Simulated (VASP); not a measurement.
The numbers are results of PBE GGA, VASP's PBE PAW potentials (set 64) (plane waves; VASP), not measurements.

VASP input:

**KPOINTS**
```
Automatic
0
gamma
6 6 6
0 0 0
```

### INCAR
```
ALGO = Normal   # blocked Davidson
SYSTEM = Sn
LWAVE = .False.
EDIFF = 1E-8   # SCF stop (eV)
ISIF = 2   # forces and stress, cell fixed
ISMEAR = 0   # Gaussian
LCHARG = .False.
LASPH = .True.   # aspherical one-centre terms
LREAL = .False.
ENCUT = 400
PREC = Accurate
SIGMA = 0.05   # width (eV)
NELM = 100   # most electronic steps
LMAXMIX = 4   # l cut-off of mixed one-centre charges
GGA = PE
```

File POSCAR:
```
Sn
1
    0.0000000000     3.3093900000     3.3093900000
    3.3093900000     0.0000000000     3.3093900000
    3.3093900000     3.3093900000     0.0000000000
Sn
2
Direct
  0.0000000000   0.0000000000   0.0000000000
  0.2500000000   0.2500000000   0.2500000000
```

POTCAR, in this order: Sn_d (PBE.64 set). Program: vasp_std.

Unless said otherwise, spin-orbit coupling is left out, though it shifts the bands of the heavy elements here.

**Question.** Estimate the energy per atom (σ→0), band gap (on the k-mesh).

**Answer.** 
```
Property                                                     Value
------------------------  ----------------------------------------
energy per atom (σ→0)                               -3.829 eV/atom
band gap (on the k-mesh)  none (metal, semimetal or under 0.01 eV)
```

File OSZICAR:
```
...
DAV:   8    -0.765746878633E+01   -0.18200E-02   -0.53083E-03   616   0.935E-01    0.592E-02
DAV:   9    -0.765793045439E+01   -0.46167E-03   -0.68237E-04   672   0.164E-01    0.154E-02
DAV:  10    -0.765794350749E+01   -0.13053E-04   -0.34967E-05   660   0.575E-02    0.602E-03
DAV:  11    -0.765794853996E+01   -0.50325E-05   -0.92310E-06   606   0.188E-02    0.169E-03
DAV:  12    -0.765794866826E+01   -0.12830E-06   -0.23941E-07   660   0.372E-03    0.499E-04
DAV:  13    -0.765794863934E+01    0.28922E-07   -0.36310E-08   466   0.123E-03    0.906E-05
DAV:  14    -0.765794863625E+01    0.30905E-08   -0.24151E-09   384   0.429E-04
   1 F= -.76579486E+01 E0= -.76576874E+01  d E =-.522413E-03
```

The compound is Sn in the diamond structure, grey tin, stable below 13 °C. The cell was not relaxed at this level. The run is one of a series of settings (EDIFF = 1E-8 against the base run), some of them coarse on purpose.
